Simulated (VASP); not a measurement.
N on the C site in a 216-atom supercell of C (diamond). Computed with PBE GGA, VASP's PBE PAW potentials (set 64) (plane waves; VASP 6.6.1). Run with PREC = Normal, LREAL = Auto, EDIFF = 1E-5, 400 eV cut-off, 1×1×1 Γ-centred mesh, Gaussian smearing of 0.050 eV, potentials C N.

The supercell is sampled at Γ alone, which is coarse: total energies, pressure and levels can be off, energies of defects by several tenths of an eV.

The cell is small, and no image-charge or alignment corrections are applied, so charged states are rough. Cells without a magnetic element ran without spin where the electron count is even or the host is a metal, so triplet states are missed.

```tsv
charge q	E(defect, q) − E(host) (eV)
+1	-8.102
0	4.554
-1	17.442
```

In the host supercell the valence-band maximum lies at 9.679 eV and the gap is 4.12 eV.

With the elements' solids or diatomic molecules as reservoirs, the host's own from the same supercell (μ(C) = -9.089 eV, μ(N) = -8.312 eV), what is the formation energy of the neutral defect?

E_f = 4.554 − (-8.312) + (-9.089) = 3.78 eV.

Where do the levels between neighbouring charge states lie, counted from the valence-band maximum?

With ε(q/q−1) = E(q−1) − E(q) − E_VBM: ε(+1/0) = 2.98 eV, inside the gap; ε(0/-1) = 3.21 eV, inside the gap. Further states are not part of this set, so this doesn't settle which are stable.

Runs of the series that failed, ran out of time, didn't relax or are held back are left out.

The neutral cell ran spin-polarised with one unpaired electron; the charged cells ran without spin.
